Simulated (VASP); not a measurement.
These are PBE GGA, VASP's PBE PAW potentials (set 64) (plane waves; VASP) values and carry that method's errors.

VASP input:

**POSCAR**
```
Cs
1
   -2.3108637756     2.3108637756     2.3108637756
    2.3108637756    -2.3108637756     2.3108637756
    2.3108637756     2.3108637756    -2.3108637756
Cs
1
Direct
  0.0000000000   0.0000000000   0.0000000000
```

### INCAR
```
ALGO  =  Normal
EDIFF  =  1E-6
EDIFFG  =  -0.02
ENCUT  =  500
GGA  =  PE
IBRION  =  2
ISIF  =  3
ISMEAR  =  1
LASPH  =  .TRUE.
LCHARG  =  .FALSE.
LMAXMIX  =  4
LREAL  =  .FALSE.
LWAVE  =  .FALSE.
NELM  =  100
NSW  =  40
PREC  =  Accurate
PSTRESS  =  100
SIGMA  =  0.1
SYSTEM  =  Cs
```

File KPOINTS:
```
Automatic mesh
0
Gamma
11 11 11
0 0 0
```

POTCAR, in this order: Cs_sv (PBE.64 set). Program: vasp_std.

Energy and stress use the plane-wave basis of the starting cell. Unless said otherwise, spin-orbit coupling is left out, though it shifts the bands of the heavy elements here.

Problem. Estimate the energy per atom (σ→0), volume per atom, band gap (on the k-mesh).

Solution. 
| Item | Result |
|---|---|
| energy per atom (σ→0) | 0.473 eV/atom |
| band gap (on the k-mesh) | none (metal, semimetal or under 0.01 eV) |
| volume per atom | 35.46 Å³/atom |

OSZICAR:
```
...
DAV:   6     0.458260187473E+00   -0.40455E-06   -0.21839E-07   480   0.405E-03
   7 F= 0.26865018E+01 E0= 0.26863144E+01  d E =-.242698E+00
       N       E                     dE             d eps       ncg     rms          rms(c)
DAV:   1     0.470812345915E+00    0.12552E-01   -0.56047E-02   896   0.157E+00    0.210E-01
DAV:   2     0.472802530381E+00    0.19902E-02   -0.28052E-03   904   0.340E-01    0.952E-02
DAV:   3     0.473350257991E+00    0.54773E-03   -0.20838E-03   952   0.284E-01    0.188E-02
DAV:   4     0.473349287543E+00   -0.97045E-06   -0.78213E-06  1024   0.274E-02
   8 F= 0.26863782E+01 E0= 0.26862801E+01  d E =-.242822E+00
```

The compound is Cs in the bcc structure. This run relaxes it under an external pressure of 10 GPa. Real Cs leaves the bcc structure well below that pressure, so this is a hypothetical phase held by symmetry. Symmetry was kept, so distortions that lower it aren't found.
